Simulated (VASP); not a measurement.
Computed with PBEsol GGA, VASP's PBE PAW potentials (set 64) (plane waves; VASP 6.6.1).

A VASP calculation is set up with these files.

File KPOINTS:
```
Automatic mesh
0
Gamma
7 7 7
0 0 0
```

### POSCAR
```
WO3
1.0
  3.8082372614   0.0000000000   0.0000000000
  0.0000000000   3.8082372614   0.0000000000
  0.0000000000   0.0000000000   3.8082372614
W O
1 3
direct
  0.0000000000   0.0000000000   0.0000000000
  0.0000000000   0.0000000000   0.5000000000
  0.5000000000   0.0000000000   0.0000000000
  0.0000000000   0.5000000000   0.0000000000
```

### INCAR
```
# general
SYSTEM   =  WO3
PREC     =  Accurate
ENCUT    =  520
LREAL    =  .FALSE.
LASPH    =  .TRUE.

# electronic loop
EDIFF    =  1E-7
NELM     =  100
ALGO     =  Normal
LMAXMIX  =  6

# smearing
ISMEAR   =  -5

# functional
GGA      =  PS

# ions
ISIF     =  2

# output
LWAVE    =  .FALSE.
LCHARG   =  .TRUE.
LORBIT   =  11
NEDOS    =  601
```

POTCAR, in this order: W_sv O (PBE.64 set). Program: vasp_std.

The run wrote:

**OUTCAR**
```
 ion  position               nearest neighbor table
   1  0.000  0.000  0.000-   2 1.90   3 1.90   4 1.90   2 1.90   4 1.90   3 1.90
   2  0.000  0.000  0.500-   1 1.90   1 1.90
   3  0.500  0.000  0.000-   1 1.90   1 1.90
   4  0.000  0.500  0.000-   1 1.90   1 1.90
  LATTYP: Found a simple cubic cell.
 ALAT       =     3.8082372614
 Subroutine PRICEL returns:
 Original cell was already a primitive cell.
 Subroutine GETGRP returns: Found 48 space group operations
The static configuration has the point symmetry O_h .
The dynamic configuration has the point symmetry O_h .
 Subroutine INISYM returns: Found 48 space group operations
 Subroutine IBZKPT returns following result:
 Found     20 irreducible k-points:

 Following reciprocal coordinates:
            Coordinates               Weight
  0.000000  0.000000  0.000000      1.000000
  0.142857  0.000000  0.000000      6.000000
  0.285714  0.000000  0.000000      6.000000
  0.428571  0.000000  0.000000      6.000000
  0.142857  0.142857  0.000000     12.000000
  0.285714  0.142857  0.000000     24.000000
  0.428571  0.142857  0.000000     24.000000
  0.285714  0.285714  0.000000     12.000000
  0.428571  0.285714  0.000000     24.000000
  0.428571  0.428571  0.000000     12.000000
  0.142857  0.142857  0.142857      8.000000
  0.285714  0.142857  0.142857     24.000000
  0.428571  0.142857  0.142857     24.000000
  0.285714  0.285714  0.142857     24.000000
  0.428571  0.285714  0.142857     48.000000
  0.428571  0.428571  0.142857     24.000000
  0.285714  0.285714  0.285714      8.000000
  0.428571  0.285714  0.285714     24.000000
  0.428571  0.428571  0.285714     24.000000
  0.428571  0.428571  0.428571      8.000000
   k-points           NKPTS =     20   k-points in BZ     NKDIM =     20   number of bands    NBANDS=     20
   number of dos      NEDOS =    601   number of ions     NIONS =      4
   total plane-waves  NPLWV =  21952
   dimension x,y,z NGX =    28 NGY =   28 NGZ =   28
   dimension x,y,z NGXF=    56 NGYF=   56 NGZF=   56
   ions per type =               1   3
   PREC   = accura    normal or accurate (medium, high low for compatibility)
   ISTART =      0    job   : 0-new  1-cont  2-samecut
   ICHARG =      2    charge: 1-file 2-atom 10-const
   ISPIN  =      1    spin polarized calculation?
   LNONCOLLINEAR =      F non collinear calculations
   LSORBIT =      F    spin-orbit coupling
   INIWAV =      1    electr: 0-lowe 1-rand  2-diag
   ENCUT  =  520.0 eV  38.22 Ry    6.18 a.u.   7.08  7.08  7.08*2*pi/ulx,y,z
   NELM   =    100;   NELMIN=  2; NELMDL= -5     # of ELM steps
   EDIFF  = 0.1E-06   stopping-criterion for ELM
   LREAL  =      F    real-space projection
   NLSPLINE    = F    spline interpolate recip. space projectors
   LMAXMIX     =    6 max onsite mixed and CHGCAR
   VOSKOWN=      0    Vosko Wilk Nusair interpolation
   EDIFFG = 0.1E-05   stopping-criterion for IOM
   NSW    =      0    number of steps for IOM
   NBLOCK =      1;   KBLOCK =      1    inner block; outer block
   IBRION =     -1    ionic relax: 0-MD 1-quasi-New 2-CG
   NFREE  =      0    steps in history (QN), initial steepest desc. (CG)
   ISIF   =      2    stress and relaxation
   ISYM   =      2    0-nonsym 1-usesym 2-fastsym
   TEIN   =    0.0    initial temperature
   TEBEG  =    0.0;   TEEND  =   0.0 temperature during run
   SMASS  =  -3.00    Nose mass-parameter (am)
   PSTRESS=    0.0 pullay stress
   NELECT =      32.0000    total number of electrons
   EFERMI =   0.00;   METHOD = LEGACY
   ISMEAR =    -5;   SIGMA  =   0.20  broadening in eV -4-tet -1-fermi 0-gaus
   IALGO  =     38    algorithm
   LDIAG  =      T    sub-space diagonalisation (order eigenvalues)
   IMIX   =      4    mixing-type and parameters
...
```

OSZICAR:
```
       N       E                     dE             d eps       ncg     rms          rms(c)
DAV:   1     0.297643155594E+03    0.29764E+03   -0.17492E+04   800   0.165E+03
DAV:   2    -0.270082591442E+02   -0.32465E+03   -0.31042E+03  1008   0.446E+02
DAV:   3    -0.463820736049E+02   -0.19374E+02   -0.19219E+02   976   0.110E+02
DAV:   4    -0.466482689388E+02   -0.26620E+00   -0.26609E+00   860   0.141E+01
DAV:   5    -0.466521566463E+02   -0.38877E-02   -0.38872E-02   924   0.181E+00    0.505E+01
DAV:   6    -0.384935969077E+02    0.81586E+01   -0.40546E+01   948   0.576E+01    0.134E+01
DAV:   7    -0.381211989604E+02    0.37240E+00   -0.35662E+00   908   0.163E+01    0.120E+01
DAV:   8    -0.380141456487E+02    0.10705E+00   -0.65448E-01   916   0.871E+00    0.286E+00
DAV:   9    -0.379818352781E+02    0.32310E-01   -0.69701E-02   876   0.292E+00    0.486E-01
DAV:  10    -0.379810185853E+02    0.81669E-03   -0.56522E-03   972   0.671E-01    0.166E-01
DAV:  11    -0.379810314170E+02   -0.12832E-04   -0.88798E-04   924   0.337E-01    0.457E-02
DAV:  12    -0.379811383950E+02   -0.10698E-03   -0.21953E-04   932   0.119E-01    0.262E-02
DAV:  13    -0.379811386796E+02   -0.28452E-06   -0.42547E-05   892   0.561E-02    0.547E-03
DAV:  14    -0.379811391275E+02   -0.44791E-06   -0.19769E-06   952   0.127E-02    0.533E-03
DAV:  15    -0.379811392320E+02   -0.10454E-06   -0.34863E-07   736   0.459E-03    0.378E-04
DAV:  16    -0.379811392374E+02   -0.53451E-08   -0.15072E-08   540   0.125E-03
   1 F= -.37981139E+02 E0= -.37981139E+02  d E =0.000000E+00
```

### OUTCAR
```
------------------------ aborting loop because EDIFF is reached ----------------------------------------
  FORCE on cell =-STRESS in cart. coord.  units (eV):
  Direction    XX          YY          ZZ          XY          YZ          ZX
  --------------------------------------------------------------------------------------
  Total        0.0004635      0.0004635      0.0004635     -0.0000000      0.0000000     -0.0000000
  in kB        0.0134449      0.0134449      0.0134449     -0.0000000      0.0000000     -0.0000000
  external PRESSURE =       0.0134449 kB  Pullay stress =       0.0000000 kB
  volume of cell :       55.23
      direct lattice vectors                 reciprocal lattice vectors
     3.808237261  0.000000000  0.000000000     0.262588681  0.000000000  0.000000000
     0.000000000  3.808237261  0.000000000     0.000000000  0.262588681  0.000000000
     0.000000000  0.000000000  3.808237261     0.000000000  0.000000000  0.262588681
  FREE ENERGIE OF THE ION-ELECTRON SYSTEM (eV)
  ---------------------------------------------------
  free  energy   TOTEN  =       -37.9811392374 eV

  energy  without entropy=      -37.9811392374  energy(sigma->0) =      -37.98113924

 total charge

# of ion       s       p       d       tot
------------------------------------------
    1        2.398   6.576   2.985  11.959
    2        1.567   3.497   0.000   5.064
    3        1.567   3.497   0.000   5.064
    4        1.567   3.497   0.000   5.064
--------------------------------------------------
tot          7.099  17.068   2.985  27.152
```
(Selected blocks of OUTCAR.)

The structure comes from a computed database's WO3 entry (Pm-3m); how it stands against other phases isn't given here. It was relaxed first.
